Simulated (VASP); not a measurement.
Level of theory: LDA (Ceperley-Alder, Perdew-Zunger), VASP's LDA PAW potentials (set 64) (plane waves; VASP).

VASP input:

**INCAR**
```
# general
SYSTEM =Hf
PREC   =Accurate
ENCUT  =300
LREAL  =Auto   # projection in real space or not
LASPH  =.True.   # aspherical one-centre terms

# electronic loop
EDIFF  =1E-6   # SCF stop (eV)
NELM   =100   # most electronic steps
ALGO   =Normal
LMAXMIX=6   # l cut-off of mixed one-centre charges

# smearing
ISMEAR =0
SIGMA  =0.1

# ions
ISIF   =2   # forces and stress, cell fixed

# output
LWAVE  =.False.
LCHARG =.False.
```

**KPOINTS**
```
kpoints
0
G
 5 3 1
```

POSCAR:
```
Hf
1
    5.3771810000     0.0000000000     0.0000000000
    0.0000000000     9.9888050000     0.0000000000
    0.0000000000     0.0000000000    11.3644040000
Hf
20
Direct
  0.9166670000   0.0000000000   0.2199850000
  0.9166670000   0.5000000000   0.2199850000
  0.2500000000   0.7500000000   0.2199850000
  0.5833330000   0.2500000000   0.2199850000
  0.4166670000   0.0000000000   0.3599930000
  0.4166670000   0.5000000000   0.3599930000
  0.7500000000   0.7500000000   0.3599930000
  0.0833330000   0.2500000000   0.3599930000
  0.9166670000   0.0000000000   0.5000000000
  0.9166670000   0.5000000000   0.5000000000
  0.2500000000   0.7500000000   0.5000000000
  0.5833330000   0.2500000000   0.5000000000
  0.4166670000   0.0000000000   0.6400070000
  0.4166670000   0.5000000000   0.6400070000
  0.7500000000   0.7500000000   0.6400070000
  0.0833330000   0.2500000000   0.6400070000
  0.9166670000   0.0000000000   0.7800150000
  0.9166670000   0.5000000000   0.7800150000
  0.2500000000   0.7500000000   0.7800150000
  0.5833330000   0.2500000000   0.7800150000
```

POTCAR, in this order: Hf_pv (LDA.64 set). Program: vasp_std.

The resulting files:

File OSZICAR:
```
       N       E                     dE             d eps       ncg     rms          rms(c)
DAV:   1     0.790992817313E+03    0.79099E+03   -0.85267E+04  1816   0.102E+03
DAV:   2    -0.145711437207E+03   -0.93670E+03   -0.90641E+03  1736   0.306E+02
DAV:   3    -0.213793981244E+03   -0.68083E+02   -0.64568E+02  1920   0.544E+01
DAV:   4    -0.217833805116E+03   -0.40398E+01   -0.38555E+01  1920   0.122E+01
DAV:   5    -0.218079472602E+03   -0.24567E+00   -0.23918E+00  1968   0.231E+00    0.211E+02
DAV:   6    -0.209999781669E+03    0.80797E+01   -0.15492E+02  1896   0.228E+01    0.793E+01
DAV:   7    -0.223977314534E+03   -0.13978E+02   -0.29285E+02  1832   0.244E+01    0.102E+02
DAV:   8    -0.199457601942E+03    0.24520E+02   -0.10302E+02  1904   0.155E+01    0.342E+01
DAV:   9    -0.199288320539E+03    0.16928E+00   -0.10707E+01  2000   0.680E+00    0.224E+01
DAV:  10    -0.199280434525E+03    0.78860E-02   -0.69855E-01  1984   0.206E+00    0.178E+01
DAV:  11    -0.199236743224E+03    0.43691E-01   -0.49548E-02  1912   0.568E-01    0.136E+01
DAV:  12    -0.199149222011E+03    0.87521E-01   -0.28390E-01  1896   0.142E+00    0.397E+00
DAV:  13    -0.199143891762E+03    0.53302E-02   -0.58115E-02  1888   0.657E-01    0.272E+00
DAV:  14    -0.199139633873E+03    0.42579E-02   -0.10679E-02  1880   0.298E-01    0.192E+00
DAV:  15    -0.199135987463E+03    0.36464E-02   -0.11845E-02  1888   0.324E-01    0.631E-01
DAV:  16    -0.199135753796E+03    0.23367E-03   -0.31385E-03  1976   0.143E-01    0.167E-01
DAV:  17    -0.199135717423E+03    0.36374E-04   -0.45847E-04  1896   0.512E-02    0.132E-01
DAV:  18    -0.199135718752E+03   -0.13296E-05   -0.74449E-05  1872   0.241E-02    0.143E-01
DAV:  19    -0.199135722585E+03   -0.38327E-05   -0.27135E-05  1912   0.167E-02    0.843E-02
DAV:  20    -0.199135716707E+03    0.58781E-05   -0.21258E-05  1632   0.140E-02    0.461E-02
DAV:  21    -0.199135716518E+03    0.18897E-06   -0.47652E-06  1656   0.591E-03
   1 F= -.19913572E+03 E0= -.19905964E+03  d E =-.152144E+00
```

OUTCAR:
```
------------------------ aborting loop because EDIFF is reached ----------------------------------------
  FORCE on cell =-STRESS in cart. coord.  units (eV):
  Direction    XX          YY          ZZ          XY          YZ          ZX
  --------------------------------------------------------------------------------------
  Total      -28.1645499    -23.4800019    -29.0051147      0.0000000      0.0000000      0.0000000
  in kB      -73.9262273    -61.6302394    -76.1325391      0.0000000      0.0000000      0.0000000
  external PRESSURE =     -70.5630019 kB  Pullay stress =       0.0000000 kB
  volume of cell :      610.40
      direct lattice vectors                 reciprocal lattice vectors
     5.377181000  0.000000000  0.000000000     0.185971051  0.000000000  0.000000000
     0.000000000  9.988805000  0.000000000     0.000000000  0.100112075  0.000000000
     0.000000000  0.000000000 11.364404000     0.000000000  0.000000000  0.087994056
 POSITION                                       TOTAL-FORCE (eV/Angst)
 -----------------------------------------------------------------------------------
      4.92908      0.00000      2.50000         0.000000      0.000000      0.769069
      4.92908      4.99440      2.50000         0.000000     -0.000000      0.769069
      1.34430      7.49160      2.50000         0.778514      0.000000      0.718911
      3.13669      2.49720      2.50000        -0.778514      0.000000      0.718911
      2.24049      0.00000      4.09111        -0.000000      0.000000     -0.315171
      2.24049      4.99440      4.09111         0.000000     -0.000000     -0.315171
      4.03289      7.49160      4.09111        -0.247963      0.000000     -0.159485
      0.44810      2.49720      4.09111         0.247963      0.000000     -0.159485
      4.92908      0.00000      5.68220         0.000000      0.000000      0.000000
      4.92908      4.99440      5.68220         0.000000      0.000000      0.000000
      1.34430      7.49160      5.68220         0.204133      0.000000      0.000000
      3.13669      2.49720      5.68220        -0.204133      0.000000      0.000000
      2.24049      0.00000      7.27330        -0.000000      0.000000      0.315171
      2.24049      4.99440      7.27330         0.000000     -0.000000      0.315171
      4.03289      7.49160      7.27330        -0.247963      0.000000      0.159485
      0.44810      2.49720      7.27330         0.247963      0.000000      0.159485
      4.92908      0.00000      8.86441         0.000000      0.000000     -0.769069
      4.92908      4.99440      8.86441         0.000000     -0.000000     -0.769069
      1.34430      7.49160      8.86441         0.778514      0.000000     -0.718911
      3.13669      2.49720      8.86441        -0.778514      0.000000     -0.718911
 -----------------------------------------------------------------------------------
    total drift:                                0.007978      0.000000      0.000000
  FREE ENERGIE OF THE ION-ELECTRON SYSTEM (eV)
  ---------------------------------------------------
  free  energy   TOTEN  =      -199.1357165177 eV

  energy  without entropy=     -198.9835721985  energy(sigma->0) =     -199.05964436
```
(Selected blocks of OUTCAR.)

OUTCAR:
```
 val. band max:        2.4610403334   @ k =   0.4000   0.3333   0.0000

 cond. band min:       2.4761922963   @ k =   0.0000   0.0000   0.0000


 Fermi energy:         2.4643916088

 k-point     1 :       0.0000    0.0000    0.0000
  band No.  band energies     occupation
      1     -28.5448      2.00000
      2     -28.5354      2.00000
      3     -28.5352      2.00000
      4     -28.5319      2.00000
      5     -28.4994      2.00000
      6     -28.4827      2.00000
      7     -28.4676      2.00000
      8     -28.4385      2.00000
      9     -28.4384      2.00000
     10     -28.4361      2.00000
     11     -28.4225      2.00000
     12     -28.4179      2.00000
     13     -28.4167      2.00000
     14     -28.4017      2.00000
     15     -28.3976      2.00000
     16     -28.3884      2.00000
     17     -28.2907      2.00000
     18     -28.2845      2.00000
     19     -28.2631      2.00000
     20     -28.2548      2.00000
     21     -28.1989      2.00000
     22     -28.1637      2.00000
     23     -28.1436      2.00000
     24     -28.0727      2.00000
     25     -28.0642      2.00000
     26     -28.0514      2.00000
     27     -28.0114      2.00000
     28     -27.9675      2.00000
     29     -27.9565      2.00000
     30     -27.9212      2.00000
     31     -27.8377      2.00000
     32     -27.8214      2.00000
     33     -27.8172      2.00000
     34     -27.8010      2.00000
     35     -27.7997      2.00000
     36     -27.7916      2.00000
     37     -27.7343      2.00000
     38     -27.7255      2.00000
     39     -27.6884      2.00000
     40     -27.6762      2.00000
     41     -27.6441      2.00000
     42     -27.6325      2.00000
     43     -27.6081      2.00000
     44     -27.5978      2.00000
     45     -27.5608      2.00000
     46     -27.5585      2.00000
     47     -27.5492      2.00000
     48     -27.5350      2.00000
     49     -27.5082      2.00000
     50     -27.5072      2.00000
     51     -27.4987      2.00000
...
```

At this cut-off the stress carries a Pulay error, which pulls relaxed volumes low. The cell holds only 5 Å of vacuum, a narrow gap across which the slab's images may still interact, and values per volume refer to the whole cell. Unless said otherwise, spin-orbit coupling is left out, though it shifts the bands of the heavy elements here.

The cell is an unrelaxed slab with vacuum, built from a generated, hypothetical structure with double-hcp (ABAC) stacking, not the hcp stacking of real hafnium.
